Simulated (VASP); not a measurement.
Consider the following.

```
CELL_PARAMETERS angstrom
      3.06139     0.00000     0.00000
      0.00000     3.06139     0.00000
      0.00000     0.00000     3.77477
ATOMIC_POSITIONS crystal
  Hg 0.00000 0.00000 0.00000
  Pd 0.50000 0.50000 0.50000
```

All values below come from PBE GGA, VASP's PBE PAW potentials (set 64) (plane waves; VASP). Numerical set-up: 400 eV cut-off, 11×11×9 Γ-centred mesh, first-order Methfessel-Paxton smearing of 0.10 eV, potentials Hg Pd.

Give the stress tensor in GPa (positive for a compressed cell).

```
2.53  0.00  0.00
0.00  2.53  0.00
0.00  0.00  3.08
```
The pressure is its mean diagonal, 2.71 GPa.

The structure comes from a computed database's HgPd entry (P4/mmm); how it stands against other phases isn't given here. The cell was not relaxed at this level.
